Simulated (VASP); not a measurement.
OSZICAR of a VASP run on S:

**OSZICAR**
```
       N       E                     dE             d eps       ncg     rms           ort
SDA:   1    -0.858585456753E+00   -0.85859E+00    0.00000E+00     8   0.620E-02   0.000E+00
CGA:   2    -0.860905694118E+00   -0.23202E-02   -0.23156E-02     8   0.182E-02   0.277E-04
CGA:   3    -0.861414093112E+00   -0.50840E-03   -0.50966E-03     8   0.403E-03  -0.208E-04
CGA:   4    -0.861536750078E+00   -0.12266E-03   -0.12308E-03     8   0.146E-03  -0.494E-05
SDA:   5    -0.861780797292E+00   -0.24405E-03   -0.24405E-03     8   0.304E-02   0.321E-03
SDA:   6    -0.904334547869E+00   -0.42554E-01   -0.42554E-01     8   0.103E+00   0.616E-02
SDA:   7    -0.963788927679E+00   -0.59454E-01   -0.85215E-01     8   0.167E+00  -0.374E-01
CGA:   8    -0.996267300033E+00   -0.32478E-01   -0.32672E-01     8   0.150E-01  -0.102E-02
CGA:   9    -0.100329594003E+01   -0.70286E-02   -0.70285E-02     8   0.777E-02  -0.165E-05
CGA:  10    -0.100673313562E+01   -0.34372E-02   -0.34372E-02     8   0.214E-02   0.111E-04
CGA:  11    -0.100765496288E+01   -0.92183E-03   -0.92177E-03     8   0.607E-03  -0.391E-05
CGA:  12    -0.100790438824E+01   -0.24943E-03   -0.24936E-03     8   0.186E-03  -0.178E-05
CGA:  13    -0.100797976216E+01   -0.75374E-04   -0.75445E-04     8   0.335E-04   0.204E-05
CGA:  14    -0.100799398736E+01   -0.14225E-04   -0.14220E-04     8   0.667E-05  -0.286E-06
CGA:  15    -0.100799679095E+01   -0.28036E-05   -0.28034E-05     8   0.141E-05  -0.412E-07
CGA:  16    -0.100799739963E+01   -0.60868E-06   -0.60899E-06     8   0.354E-06   0.274E-07
   1 F= -.10079974E+01 E0= -.10079974E+01  d E =-.740916E-37  mag=     2.0000
```

Task: Which electronic solver shows in the log?

Result: It is all-band conjugate gradients (CGA; ALGO = All or Conjugate), with steepest-descent steps (SDA) at step 1 and again at steps 5 to 7. The INCAR had ALGO = All.

Task: How was spin treated?

Result: Collinear spin (ISPIN = 2): the summary line carries one mag value, 2.00 μB in the cell.

Task: Can the final energy be trusted as converged?

Result: The calculation finished and met its thresholds. It stopped with EDIFF = 1E-6, NELM = 200 (PBEsol GGA, plane waves, VASP's PBE PAW potentials (set 64)). That alone doesn't show that the p electrons sit in their lowest arrangement.

The cell is a free atom in a box. The total moment is imposed (NUPDOWN = 2) and is that of sulfur's triplet ground state. Other fillings of the p orbitals within the triplet aren't compared here.
